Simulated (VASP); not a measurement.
# CaBe (Pm-3m) in VASP: a series of runs, part 2 of 2

VASP 6.6.1. Earlier steps stand in the parts before.

## (5) Single point, PBEsol

This run uses another cell than the first one, of 21.59 Å³/atom, 1.010 times its volume.

Contents of INCAR:

```
PREC = Accurate ; ENCUT = 520
EDIFF = 1E-6 ; ISMEAR = 0
SIGMA = 0.05 ; LREAL = F
LASPH = T ; NELM = 100
ALGO = Normal ; ISIF = 2
LWAVE = F ; LCHARG = F
GGA = PS ; NBANDS = 13
```

Contents of KPOINTS:

```
Automatic mesh
0
Gamma
  6 6 6
```

Contents of POSCAR:

```
CaBe
1.0
    3.5083806935      0.0000000000      0.0000000000
    0.0000000000      3.5083806935      0.0000000000
    0.0000000000      0.0000000000      3.5083806935
Ca Be
1 1
Direct
    0.0000000000      0.0000000000      0.0000000000
    0.5000000000      0.5000000000      0.5000000000
```

Potentials or basis: VASP PAW PBE potentials, release 64 (Ca_sv, Be).

Launch:

```console
$ cat potpaw_PBE.64/Ca_sv/POTCAR potpaw_PBE.64/Be/POTCAR > POTCAR
$ mpirun -np 1 vasp_std > vasp.out
```

OUTCAR:

```text
PREC = Accurate
   ENCUT = 520
   EDIFF = 1E-6
   ISMEAR = 0
   LREAL = F
   LASPH = T
   NELM = 100
   ISIF = 2
   GGA = PS

 ion  position               nearest neighbor table
   1  0.000  0.000  0.000-
   2  0.500  0.500  0.500-

  LATTYP: Found a simple cubic cell.
 ALAT       =     3.5083806935

  Lattice vectors:

 A1 = (   3.5083806935,   0.0000000000,   0.0000000000)
 A2 = (   0.0000000000,   3.5083806935,   0.0000000000)
 A3 = (   0.0000000000,   0.0000000000,   3.5083806935)

Analysis of symmetry for initial positions (statically):
=====================================================================
 Subroutine PRICEL returns:
 Original cell was already a primitive cell.

 Routine SETGRP: Setting up the symmetry group for a
 simple cubic supercell.

 Subroutine GETGRP returns: Found 48 space group operations
 (whereof 48 operations were pure point group operations)
 out of a pool of 48 trial point group operations.

The static configuration has the point symmetry O_h .

Analysis of symmetry for dynamics (positions and initial velocities):
[... 164 lines left out ...]
      1     -37.5301      2.00000
      2     -18.5443      2.00000
      3     -18.5443      2.00000
      4     -18.5443      2.00000
      5      -2.8346      2.00000
      6       4.3848      0.00000
      7       4.3848      0.00000
      8       6.7443      0.00000
      9       6.7443      0.00000
     10       6.7443      0.00000
     11       8.1490      0.00000
     12       8.1490      0.00000
     13       8.1490      0.00000
[... 290 lines left out ...]
  band No.  band energies     occupation
      1     -37.4696      2.00000
      2     -18.7208      2.00000
      3     -18.7208      2.00000
      4     -18.7208      2.00000
      5       1.9670      2.00000
      6       1.9670      2.00000
      7       1.9670      2.00000
      8       4.0405      0.00000
      9       8.0811      0.00000
     10       8.0811      0.00000
     11       8.0811      0.00000
     12       9.2125      0.00000
     13       9.2125      0.00000

------------------------ aborting loop because EDIFF is reached ----------------------------------------

  FORCE on cell =-STRESS in cart. coord.  units (eV):
  Direction    XX          YY          ZZ          XY          YZ          ZX
  --------------------------------------------------------------------------------------
  -------------------------------------------------------------------------------------
  Total       -0.2496768     -0.2496768     -0.2496768      0.0000000      0.0000000      0.0000000
  in kB       -9.2633628     -9.2633628     -9.2633628      0.0000000      0.0000000      0.0000000
  external PRESSURE =      -9.2633628 kB  Pullay stress =       0.0000000 kB

 VOLUME and BASIS-vectors are now :
 -----------------------------------------------------------------------------
  energy-cutoff  :      520.00
  volume of cell :       43.18
      direct lattice vectors                 reciprocal lattice vectors
     3.508380693  0.000000000  0.000000000     0.285031782  0.000000000  0.000000000
     0.000000000  3.508380693  0.000000000     0.000000000  0.285031782  0.000000000
     0.000000000  0.000000000  3.508380693     0.000000000  0.000000000  0.285031782

 POSITION                                       TOTAL-FORCE (eV/Angst)
 -----------------------------------------------------------------------------------
      0.00000      0.00000      0.00000         0.000000      0.000000      0.000000
      1.75419      1.75419      1.75419         0.000000      0.000000      0.000000
 -----------------------------------------------------------------------------------
    total drift:                               -0.000000     -0.000000     -0.000000

  FREE ENERGIE OF THE ION-ELECTRON SYSTEM (eV)
  ---------------------------------------------------
  free  energy   TOTEN  =        -5.2694104561 eV

  energy  without entropy=       -5.2661303528  energy(sigma->0) =       -5.26777040
```

OSZICAR:

```text
N       E                     dE             d eps       ncg     rms          rms(c)
DAV:   1     0.730604095630E+02    0.73060E+02   -0.57215E+03   520   0.851E+02
DAV:   2    -0.318183485533E+01   -0.76242E+02   -0.74979E+02   600   0.219E+02
DAV:   3    -0.522952991286E+01   -0.20477E+01   -0.20286E+01   814   0.330E+01
DAV:   4    -0.529711442787E+01   -0.67585E-01   -0.67481E-01   675   0.474E+00
DAV:   5    -0.529798256675E+01   -0.86814E-03   -0.86800E-03   780   0.458E-01    0.280E+00
DAV:   6    -0.527903689136E+01    0.18946E-01   -0.98427E-03   658   0.110E+00    0.167E+00
DAV:   7    -0.526943722163E+01    0.95997E-02   -0.20128E-02   746   0.151E+00    0.117E-01
DAV:   8    -0.526939029949E+01    0.46922E-04   -0.73020E-04   667   0.245E-01    0.286E-02
DAV:   9    -0.526940797394E+01   -0.17674E-04   -0.10099E-04   780   0.722E-02    0.147E-02
DAV:  10    -0.526941089195E+01   -0.29180E-05   -0.38027E-06   656   0.204E-02    0.128E-03
DAV:  11    -0.526941045614E+01    0.43581E-06   -0.25295E-07   375   0.541E-03
   1 F= -.52694105E+01 E0= -.52677704E+01  d E =-.328010E-02
```

Run time: 4.5 s. Hardware: 1 thread of Intel Xeon 6975P-C (Granite Rapids), shared host; peak memory 0.15 GiB.

Results:

* Free energy: -5.2694 eV
* Pressure: -0.9 GPa
* Band gap on the k mesh: zero (band 6 reaches 4.38 eV, above the bottom of band 7 at 1.97 eV)

Caveat: the PAW data sets were made with another functional, which shifts forces and pressure a little.

## (6) Relaxation of cell and atoms, PBEsol

This run uses another cell than the first one, of 19.65 Å³/atom, 0.919 times its volume.

Contents of INCAR:

```
SYSTEM = CaBe
ALGO = Normal
EDIFF = 1E-7
EDIFFG = -0.02
ENCUT = 600
GGA = PS
IBRION = 2
ISIF = 3
ISMEAR = 0
LASPH = .TRUE.
LCHARG = .FALSE.
LREAL = .FALSE.
LWAVE = .FALSE.
NELM = 100
NSW = 80
PREC = Accurate
SIGMA = 0.05
```

Contents of KPOINTS:

```
k-points
0
G
  7 7 7
  0 0 0
```

Contents of POSCAR:

```
CaBe
1.0
    3.4000000000      0.0000000000      0.0000000000
    0.0000000000      3.4000000000      0.0000000000
    0.0000000000      0.0000000000      3.4000000000
Ca Be
1 1
Direct
    0.0000000000      0.0000000000      0.0000000000
    0.5000000000      0.5000000000      0.5000000000
```

Potentials or basis: VASP PAW PBE potentials, release 64 (Ca_sv, Be).

Launch:

```console
$ cat potpaw_PBE.64/Ca_sv/POTCAR potpaw_PBE.64/Be/POTCAR > POTCAR
$ mpirun -np 1 vasp_std > vasp.out
```

It took 21 s on 1 thread of Intel Xeon Platinum 8488C (Sapphire Rapids), shared host; peak memory 0.16 GiB.

It converged, with:

```
Free energy                            : -5.2881 eV
Relaxed volume                         : 21.45 Å³/atom
Relaxed cell                           : a = 3.500 Å, b = 3.500 Å, c = 3.500 Å, α = 90.00°, β = 90.00°, γ = 90.00°
Space group after relaxing (to 0.05 Å) : Pm-3m (No. 221)
Energy gained by relaxing              : 21.1 meV/atom
Ionic steps                            : 3
Pressure after relaxing                : 0.0 GPa
Band gap on the k mesh                 : zero (band 6 reaches 4.39 eV, above the bottom of band 7 at 2.12 eV)
```

The path:
| step | energy change (eV) | largest force (eV/Å) | pressure (GPa) | volume (Å³) |
| --- | --- | --- | --- | --- |
| 1 | 0.0000 | 0.0000 | 4.02 | 39.30 |
| 2 | -0.0407 | 0.0000 | 0.67 | 42.17 |
| 3 | -0.0421 | 0.0000 | -0.03 | 42.89 |

Final structure:
```
Ca Be
1.0
     3.50043    0.00000    0.00000
     0.00000    3.50043    0.00000
     0.00000    0.00000    3.50043
Ca Be
1 1
Direct
  0.00000 0.00000 0.00000
  0.50000 0.50000 0.50000
```

Levels at points of the mesh, in eV from the Fermi level:
```
           k point  band 4  band 5  band 6  band 7  band 8  band 9
(0.00, 0.00, 0.00)  -21.38   -5.66    1.55    1.55    3.96    3.96
```

Caveat: the PAW data sets were made with another functional, which shifts forces and pressure a little.

## (7) The runs side by side

| task | cell | k mesh | cutoff (eV) | gap on the mesh (eV) | pressure (GPa) |
| --- | --- | --- | --- | --- | --- |
| single point | a = 3.497 Å, 2 atoms | 7 × 7 × 7 | 520 | none | 0.1 |
| single point | a = 3.485 Å, 2 atoms | 7 × 7 × 7 | 520 | none | 0.5 |
| single point | a = 3.497 Å, 2 atoms | 6 × 6 × 6 | 520 | none | -0.6 |
| single point | a = 3.508 Å, 2 atoms | 6 × 6 × 6 | 520 | none | -0.9 |
| relaxation of cell and atoms | relaxed from a = 3.400 Å, 2 atoms | 7 × 7 × 7 | 600 | none | 0.0 |

Alike in all rows: level PBEsol; potentials or basis VASP PAW PBE potentials, release 64 (Ca_sv, Be); no spin polarisation; smearing gaussian 0.05 eV.

Caveats: the PAW data sets were made with another functional, which shifts forces and pressure a little.

Total energies depend on the potentials used, so only differences within one code and one set of settings carry meaning.
